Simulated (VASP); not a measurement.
Method: PBE GGA, VASP's PBE PAW potentials (set 64) (plane waves; VASP).

VASP ran on this input.

File POSCAR:
```
Zn
1
    1.3356537047    -2.3481218169     0.0000000000
    1.3356537047     2.3481218169     0.0000000000
    0.0000000000     0.0000000000     4.9261397076
Zn
2
Direct
  0.3333330000   0.6666670000   0.2500000000
  0.6666670000   0.3333330000   0.7500000000
```

**INCAR**
```
GGA = PE
ISIF = 2   # forces and stress, cell fixed
LASPH = T   # aspherical one-centre terms
NELM = 100
ISMEAR = 1   # Methfessel-Paxton
LCHARG = F
ENCUT = 480
SYSTEM = Zn
LWAVE = F
EDIFF = 1E-7   # SCF stop (eV)
SIGMA = 0.1   # width (eV)
PREC = Accurate
LREAL = F
ALGO = Normal   # blocked Davidson
LMAXMIX = 4   # l cut-off of mixed one-centre charges
```

### KPOINTS
```
Automatic mesh
0
G
14 14 8
```

POTCAR, in this order: Zn (PBE.64 set). Program: vasp_std.

Q: What will the output report for the number of irreducible k-points (NKPTS), number of bands (NBANDS), largest plane-wave count, number of space-group operations, FFT grid (NGX, NGY, NGZ)?

A: 
- number of irreducible k-points (NKPTS): 285
- number of bands (NBANDS): 16
- largest plane-wave count: 756
- number of space-group operations: 8
- FFT grid (NGX, NGY, NGZ): 20 × 20 × 36

The compound is Zn in the hcp structure. This cell was strained or had an atom moved on purpose.
